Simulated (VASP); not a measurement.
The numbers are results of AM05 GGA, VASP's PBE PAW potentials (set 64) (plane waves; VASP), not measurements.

VASP ran on this input.

INCAR:
```
# general
SYSTEM  = SrCl2
PREC    = Accurate
ENCUT   = 520
LREAL   = .FALSE.
LASPH   = .TRUE.

# electronic loop
EDIFF   = 1E-6
NELM    = 100
ALGO    = Normal
LMAXMIX = 4

# smearing
ISMEAR  = 0
SIGMA   = 0.05

# functional
GGA     = AM

# ions
IBRION  = 2
NSW     = 60
ISIF    = 3
EDIFFG  = -0.02

# output
LWAVE   = .FALSE.
LCHARG  = .FALSE.
```

POSCAR:
```
SrCl2
1.0
  0.0000000000   3.4900000000   3.4900000000
  3.4900000000   0.0000000000   3.4900000000
  3.4900000000   3.4900000000   0.0000000000
Sr Cl
1 2
Cart
  0.0000000000   0.0000000000   0.0000000000
  1.7450000000   1.7450000000   1.7450000000
  5.2350000000   5.2350000000   5.2350000000
```

KPOINTS:
```
Automatic mesh
0
Gamma
5 5 5
0 0 0
```

POTCAR, in this order: Sr_sv Cl (PBE.64 set). Program: vasp_std.

**Question.** Estimate the energy per atom (σ→0).

**Answer.** 
```yaml
energy per atom (σ→0): -4.247 eV/atom
```

**OSZICAR**
```
...
DAV:   8    -0.127366368907E+02   -0.59274E-02   -0.55619E-02   392   0.139E+00    0.270E-01
DAV:   9    -0.127395588742E+02   -0.29220E-02   -0.26920E-03   416   0.337E-01    0.103E-01
DAV:  10    -0.127410740173E+02   -0.15151E-02   -0.13621E-03   400   0.221E-01    0.364E-02
DAV:  11    -0.127411967151E+02   -0.12270E-03   -0.14314E-04   464   0.643E-02    0.354E-02
DAV:  12    -0.127412121721E+02   -0.15457E-04   -0.22602E-05   384   0.264E-02    0.761E-03
DAV:  13    -0.127412152522E+02   -0.30801E-05   -0.57806E-06   416   0.139E-02    0.334E-03
DAV:  14    -0.127412154286E+02   -0.17635E-06   -0.59310E-07   320   0.546E-03
   1 F= -.12741215E+02 E0= -.12741215E+02  d E =-.127412E+02
```

The compound is SrCl2 in the fluorite structure. The relaxation met its stopping criterion at the first step, so the cell kept its starting lattice constant of 6.98 Å.
